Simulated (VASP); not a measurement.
Level of theory: LDA (Ceperley-Alder, Perdew-Zunger), VASP's LDA PAW potentials (set 64) (plane waves; VASP 6.6.1).

Input for VASP

**POSCAR**
```
ScC
1
    0.0000000000     2.2995994031     2.2995994031
    2.2995994031     0.0000000000     2.2995994031
    2.2995994031     2.2995994031     0.0000000000
Sc C
1 1
Direct
  0.0000000000   0.0000000000   0.0000000000
  0.5000000000   0.5000000000   0.5000000000
```

File KPOINTS:
```
Automatic mesh
0
Gamma
15 15 15
0 0 0
```

### INCAR
```
! general
SYSTEM  = ScC
PREC    = Accurate
ENCUT   = 520
LREAL   = .False.   ! projection in real space or not
LASPH   = .True.

! electronic loop
EDIFF   = 1E-7
NELM    = 100
ALGO    = Normal   ! blocked Davidson
LMAXMIX = 4   ! l cut-off of mixed one-centre charges

! smearing
ISMEAR  = -5   ! tetrahedra, Bloechl

! ions
ISIF    = 2   ! forces and stress, cell fixed

! output
LWAVE   = .False.
LCHARG  = .True.
LORBIT  = 11   ! lm-projected
NEDOS   = 601
```

POTCAR, in this order: Sc_sv C (LDA.64 set). Program: vasp_std.

**Question.** What will the output report for the number of irreducible k-points (NKPTS), number of bands (NBANDS), largest plane-wave count, number of space-group operations, FFT grid (NGX, NGY, NGZ)?

**Answer.** 
- number of irreducible k-points (NKPTS): 120
- number of bands (NBANDS): 11
- largest plane-wave count: 667
- number of space-group operations: 48
- FFT grid (NGX, NGY, NGZ): 24 × 24 × 24

The structure comes from a computed database's ScC entry (Fm-3m); how it stands against other phases isn't given here. It was relaxed first, which changed the volume by -5 %. The electron count is odd and the run is not spin-polarised, which forces a metal.
